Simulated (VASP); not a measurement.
```
CELL_PARAMETERS angstrom
      0.00000     3.03240     3.03240
      3.03240     0.00000     3.03240
      3.03240     3.03240     0.00000
ATOMIC_POSITIONS crystal
  Zn 0.00000 0.00000 0.00000
  Te 0.25000 0.25000 0.25000
```

Method: PBEsol GGA, VASP's PBE PAW potentials (set 64) (plane waves; VASP 6.6.1). Run with 480 eV cut-off, 8×8×8 Γ-centred mesh, Gaussian smearing of 0.050 eV, potentials Zn Te.

Stress in GPa, positive for a compressed cell; the cube axes lie along x, y and z, and the ions stay on their sites.

| strain | σxx | σyy | σzz |
|---|---|---|---|
| none | 0.15 | 0.15 | 0.15 |
| εxx = -0.5 %, εyy = -0.5 % | 0.73 | 0.73 | 0.57 |
| εyy = +1.0 % | -0.23 | -0.55 | -0.23 |

Question: Fit C11 and C12 to these rows, and predict the stress for εxx = +4.0 %.

Answer: Least squares on Δσ_i = −C11 ε_i − C12 (ε_j + ε_k) over all components shown gives C11 = 72 GPa and C12 = 40 GPa, and so σxx, σyy, σzz = -2.73, -1.45, -1.45 GPa. The run gave -2.57, -1.25, -1.25 GPa; the difference holds the non-linear terms and numerical noise.

Left out are shears, moved atoms, failed runs and, from the fit, strains over 2.5 %.

The compound is ZnTe in the zinc blende structure.
